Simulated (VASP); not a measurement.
# AlH₂SeF: training a force field on the fly along a reaction coordinate

AlH₂SeF, molecule in box, 5 atoms in the cell. PBE, machine-learned force field trained on the fly; PAW potentials F, Al, Se, H (PBE set).

## Input

INCAR.step1:
```
PREC = Normal ; ENCUT = 400
EDIFF = 1E-5 ; LREAL = False
ALGO = Fast ; NELMIN = 4
NELM = 100 ; ISYM = 0
ISMEAR = 0 ; SIGMA = 0.05
LWAVE = False ; LCHARG = False
IBRION = 0 ; ISIF = 2
TEBEG = 300 ; POTIM = 0.7
RANDOM_SEED = 332924 0 0 ; MDALGO = 1
ANDERSEN_PROB = 0.1 ; NSW = 160
INCREM = 0.0 ; ML_LMLFF = True
ML_MODE = train ; ML_CTIFOR = 1E-6
ML_WTSIF = 1E-10 ; ML_NMDINT = 1
ML_ICRITERIA = 0
```

INCAR.step2:
```
PREC = Normal ; ENCUT = 400
EDIFF = 1E-5 ; LREAL = False
ALGO = Fast ; NELMIN = 4
NELM = 100 ; ISYM = 0
ISMEAR = 0 ; SIGMA = 0.05
LWAVE = False ; LCHARG = False
IBRION = 0 ; ISIF = 2
TEBEG = 390 ; POTIM = 0.7
RANDOM_SEED = 417462 0 0 ; MDALGO = 1
ANDERSEN_PROB = 0.1 ; NSW = 4000
INCREM = 0.0015707963 ; ML_LMLFF = True
ML_MODE = train ; ML_CTIFOR = 0.02
ML_WTSIF = 1E-10 ; ML_NMDINT = 2
```

INCAR.step3, as INCAR.step2 but for:
```
- RANDOM_SEED = 417462 0 0
- INCREM = 0.0015707963
+ RANDOM_SEED = 252464 0 0
+ INCREM = -0.0015707963
```

INCAR.step4:
```
PREC = Normal ; ENCUT = 400
EDIFF = 1E-5 ; LREAL = False
ALGO = Fast ; NELMIN = 4
NELM = 100 ; ISYM = 0
ISMEAR = 0 ; SIGMA = 0.05
LWAVE = False ; LCHARG = False
ML_LMLFF = True ; ML_MODE = refit
ML_WTSIF = 1E-10
```

INCAR.step5:
```
PREC = Normal ; ENCUT = 400
ISYM = 0 ; ISMEAR = 0
SIGMA = 0.05 ; LWAVE = False
LCHARG = False ; ML_LMLFF = True
ML_MODE = run ; NWRITE = 0
IBRION = 0 ; ISIF = 2
TEBEG = 300 ; POTIM = 0.7
RANDOM_SEED = 244807 0 0 ; MDALGO = 1
ANDERSEN_PROB = 0.014 ; NSW = 3600
ML_OUTBLOCK = 10 ; LBLUEOUT = True
INCREM = 0.0017453293
```

INCAR.step6:
```
PREC = Normal ; ENCUT = 400
ISYM = 0 ; ISMEAR = 0
SIGMA = 0.05 ; LWAVE = False
LCHARG = False ; ML_LMLFF = True
ML_MODE = run ; NWRITE = 2
IBRION = -1 ; NSW = 0
```

INCAR.step7:
```
PREC = Normal ; ENCUT = 400
EDIFF = 1E-5 ; LREAL = False
ALGO = Fast ; NELMIN = 4
NELM = 100 ; ISYM = 0
ISMEAR = 0 ; SIGMA = 0.05
LWAVE = False ; LCHARG = False
```

KPOINTS:
```
k-points
0
Gamma
  1 1 1
```

ICONST:
```
T 1 2 3 5 0
```

POSCAR.step1:
```
AlH2SeF
1.0
    9.0000000000      0.0000000000      0.0000000000
    0.0000000000      9.5000000000      0.0000000000
    0.0000000000      0.0000000000      9.5000000000
F Al Se H
1 1 1 2
Direct
    0.3720277800      0.4361894800      0.6611579000
    0.4635722200      0.4548526400      0.5122631500
    0.5702833300      0.6719157800      0.4751368400
    0.4732611100      0.3280842200      0.4066105200
    0.6279722200      0.6230000000      0.3388421000
```

POSCAR.step6:
```
AlH2SeF
   1.00000000000000
     9.0000000000000000    0.0000000000000000    0.0000000000000000
     0.0000000000000000    9.5000000000000000    0.0000000000000000
     0.0000000000000000    0.0000000000000000    9.5000000000000000
  F               Al              Se              H
     1     1     1     2
Direct
  0.3496650800    0.5871010400    0.7244036800
  0.4602086700    0.4962187300    0.6113709500
  0.5770509000    0.6230306900    0.4232400100
  0.5060827400    0.3361212000    0.6349563700
  0.5763824800    0.4918135100    0.3326990800
```

POSCAR.step8:
```
AlH2SeF
   1.00000000000000
     9.0000000000000000    0.0000000000000000    0.0000000000000000
     0.0000000000000000    9.5000000000000000    0.0000000000000000
     0.0000000000000000    0.0000000000000000    9.5000000000000000
  F               Al              Se              H
     1     1     1     2
Direct
  0.2911567100    0.5029374900    0.6192376200
  0.4749757400    0.5106892200    0.6165436000
  0.5872525000    0.6347009900    0.4447125100
  0.5522519700    0.4422728800    0.7468445200
  0.4378062700    0.6726861400    0.3837238400
```

Commands (each step's output is kept before the next begins):
```
cat potpaw_PBE.64/F/POTCAR potpaw_PBE.64/Al/POTCAR potpaw_PBE.64/Se/POTCAR potpaw_PBE.64/H/POTCAR > POTCAR
cp INCAR.step1 INCAR
cp POSCAR.step1 POSCAR
mpirun -np 4 vasp_gam > vasp.out
cp ML_ABN ../ML_AB
cp CONTCAR POSCAR
cp ../ML_AB ML_AB
cp INCAR.step2 INCAR
mpirun -np 4 vasp_gam > vasp.out
cp ML_ABN ../ML_AB
cp CONTCAR POSCAR
cp ../ML_AB ML_AB
cp INCAR.step3 INCAR
mpirun -np 4 vasp_gam > vasp.out
cp ML_ABN ../ML_AB
cp ML_FFN ../ML_FF.bayes
cp CONTCAR POSCAR
cp ../ML_AB ML_AB
cp INCAR.step4 INCAR
mpirun -np 4 vasp_gam > vasp.out
cp ML_FFN ../ML_FF
cp ../ML_FF ML_FF
cp INCAR.step5 INCAR
mpirun -np 4 vasp_gam > vasp.out
cp XDATCAR ../XDATCAR.path
# POSCAR: frame 29 of ../XDATCAR.path
cp INCAR.step6 INCAR
cp POSCAR.step6 POSCAR
mpirun -np 4 vasp_gam > vasp.out
rm ML_AB
# POSCAR: frame 29 of ../XDATCAR.path
cp INCAR.step7 INCAR
mpirun -np 4 vasp_gam > vasp.out
# POSCAR: frame 180 of ../XDATCAR.path
cp INCAR.step6 INCAR
cp POSCAR.step8 POSCAR
mpirun -np 4 vasp_gam > vasp.out
# POSCAR: frame 180 of ../XDATCAR.path
cp INCAR.step7 INCAR
mpirun -np 4 vasp_gam > vasp.out
```

## Result

- Force error of the fit (eV/Å): 0.003
- Energy error of the fit (eV/atom): 0.0001
- DFT steps: 1433

The training runs are MD at 300 to 390 K, 5.7 ps in all.

Reaction coordinate: torsion F1-Al2-Se3-H5.

Between a frame near the start and one halfway, the force field gives -0.079 eV and DFT -0.087 eV.

ICONST:
```
T 1 2 3 5 0
```

ML_LOGFILE.step1:
```
# STATUS This line describes the overall status of each step.
# STATUS
# STATUS nstep ..... MD time step or input structure counter
# STATUS state ..... One-word description of step action
# STATUS             - "accurate"  (1) : Errors are low, force field is used
# STATUS             - "threshold" (2) : Errors exceeded threshold, structure is sampled from ab initio
# STATUS             - "learning"  (3) : Stored configurations are used for training force field
# STATUS             - "critical"  (4) : Errors are high, ab initio sampling and learning is enforced
# STATUS             - "predict"   (5) : Force field is used in prediction mode only, no error checking
# STATUS             - "predfast"  (6) : Prediction mode only, no error checking, no error estimates
# STATUS             - "interval"  (7) : Errors exceeded threshold, but too close to last sampling (ML_NMDINT)
# STATUS is ........ Integer representation of above one-word description (integer in parenthesis)
# STATUS doabin .... Perform ab initio calculation (T/F)
# STATUS iff ....... Force field available (T/F, False after startup hints to possible convergence problems)
[... 34 lines left out ...]
BEEF                  157   4.28348602E-06   3.46186134E-03   1.55672416E-03   1.00000000E-06   2.67194193E-02   1.38054799E-02
BEEF                  158   4.72013058E-06   3.64718537E-03   1.66046880E-03   1.00000000E-06   2.71544444E-02   1.39959432E-02
BEEF                  159   5.36744565E-06   3.96098583E-03   1.83019241E-03   1.00000000E-06   2.84299724E-02   1.45257428E-02
BEEF                  160   5.66187587E-06   4.03811875E-03   1.89985695E-03   1.00000000E-06   2.96718191E-02   1.48536421E-02
ERR                   157   6.30148733E-05   5.68006212E-03   1.68390854E+00
ERR                   158   6.42158147E-05   5.53626155E-03   1.68390791E+00
ERR                   159   6.54424656E-05   5.45595454E-03   1.68542030E+00
ERR                   160   6.66077864E-05   5.38517922E-03   1.68643081E+00
```

ML_LOGFILE.step2:
```
# STATUS This line describes the overall status of each step.
# STATUS
# STATUS nstep ..... MD time step or input structure counter
# STATUS state ..... One-word description of step action
# STATUS             - "accurate"  (1) : Errors are low, force field is used
# STATUS             - "threshold" (2) : Errors exceeded threshold, structure is sampled from ab initio
# STATUS             - "learning"  (3) : Stored configurations are used for training force field
# STATUS             - "critical"  (4) : Errors are high, ab initio sampling and learning is enforced
# STATUS             - "predict"   (5) : Force field is used in prediction mode only, no error checking
# STATUS             - "predfast"  (6) : Prediction mode only, no error checking, no error estimates
# STATUS             - "interval"  (7) : Errors exceeded threshold, but too close to last sampling (ML_NMDINT)
# STATUS is ........ Integer representation of above one-word description (integer in parenthesis)
# STATUS doabin .... Perform ab initio calculation (T/F)
# STATUS iff ....... Force field available (T/F, False after startup hints to possible convergence problems)
[... 34 lines left out ...]
BEEF                 3997   1.05926946E-05   2.88777242E-03   1.40396496E-03   3.19379462E-03   1.92665328E-02   1.13543629E-02
BEEF                 3998   1.08216453E-05   3.02649175E-03   1.43482644E-03   3.19379462E-03   1.96916712E-02   1.16196702E-02
BEEF                 3999   1.10007117E-05   3.08649540E-03   1.44761922E-03   3.19379462E-03   1.97477143E-02   1.17477343E-02
BEEF                 4000   1.10406595E-05   3.03533117E-03   1.43337245E-03   3.16924262E-03   1.94040760E-02   1.16896022E-02
ERR                  3926   1.68970257E-04   5.76267459E-03   1.77365152E+00
ERR                  3955   1.68383736E-04   5.77552950E-03   1.77259474E+00
ERR                  3968   1.68617366E-04   5.78577766E-03   1.77248092E+00
ERR                  4000   1.69516443E-04   5.77205167E-03   1.77137021E+00
```

ML_LOGFILE.step3:
```
# STATUS This line describes the overall status of each step.
# STATUS
# STATUS nstep ..... MD time step or input structure counter
# STATUS state ..... One-word description of step action
# STATUS             - "accurate"  (1) : Errors are low, force field is used
# STATUS             - "threshold" (2) : Errors exceeded threshold, structure is sampled from ab initio
# STATUS             - "learning"  (3) : Stored configurations are used for training force field
# STATUS             - "critical"  (4) : Errors are high, ab initio sampling and learning is enforced
# STATUS             - "predict"   (5) : Force field is used in prediction mode only, no error checking
# STATUS             - "predfast"  (6) : Prediction mode only, no error checking, no error estimates
# STATUS             - "interval"  (7) : Errors exceeded threshold, but too close to last sampling (ML_NMDINT)
# STATUS is ........ Integer representation of above one-word description (integer in parenthesis)
# STATUS doabin .... Perform ab initio calculation (T/F)
# STATUS iff ....... Force field available (T/F, False after startup hints to possible convergence problems)
[... 31 lines left out ...]
SPRSC                2335      1432      1432 F        241       240 Al       412       409 Se       283       281 H        605       603
BEEF                 3997   2.78453202E-05   3.01462310E-03   1.55412607E-03   2.00000000E-02   1.67248242E-02   1.11871755E-02
BEEF                 3998   2.81369032E-05   3.04344917E-03   1.55619640E-03   2.00000000E-02   1.71224816E-02   1.13003574E-02
BEEF                 3999   2.83932140E-05   3.06534804E-03   1.56189864E-03   2.00000000E-02   1.75446083E-02   1.14313208E-02
BEEF                 4000   2.97456403E-05   3.22168168E-03   1.62096347E-03   2.00000000E-02   1.83999454E-02   1.19221104E-02
ERR                     0   1.69631565E-04   5.77129486E-03   1.77127199E+00
ERR                  2335   1.69299964E-04   5.79234483E-03   1.77607825E+00
```

ML_LOGFILE.step4:
```
# STATUS This line describes the overall status of each step.
# STATUS
# STATUS nstep ..... MD time step or input structure counter
# STATUS state ..... One-word description of step action
# STATUS             - "accurate"  (1) : Errors are low, force field is used
# STATUS             - "threshold" (2) : Errors exceeded threshold, structure is sampled from ab initio
# STATUS             - "learning"  (3) : Stored configurations are used for training force field
# STATUS             - "critical"  (4) : Errors are high, ab initio sampling and learning is enforced
# STATUS             - "predict"   (5) : Force field is used in prediction mode only, no error checking
# STATUS             - "predfast"  (6) : Prediction mode only, no error checking, no error estimates
# STATUS             - "interval"  (7) : Errors exceeded threshold, but too close to last sampling (ML_NMDINT)
# STATUS is ........ Integer representation of above one-word description (integer in parenthesis)
# STATUS doabin .... Perform ab initio calculation (T/F)
# STATUS iff ....... Force field available (T/F, False after startup hints to possible convergence problems)
[... 20 lines left out ...]
# BEEF bee_ave_stress ... Bayesian error estimate of stresses (average) (kB)
# BEEF              nstep       bee_energy    bee_max_force    bee_ave_force        threshold   bee_max_stress   bee_ave_stress
# BEEF                  2                3                4                5                6                7                8
# SPRSC This line shows the results of sparsification regarding the number
# SPRSC of reference structures and local reference configurations.
# SPRSC
STATUS                  0  learning  3      T      F         0         0
STATUS                  1  accurate  1      F      T         1         1
SPRSC                   0      1432      1432 F        240       240 Al       409       409 Se       281       281 H        603       603
ERR                     0   1.13778201E-04   2.80510725E-03   1.79159463E+00
```

Limits: the nuclei move classically.

VASP 6.6.1 took 2462 s on 4 cores (Intel Xeon 6975P-C (Granite Rapids)), a shared host.
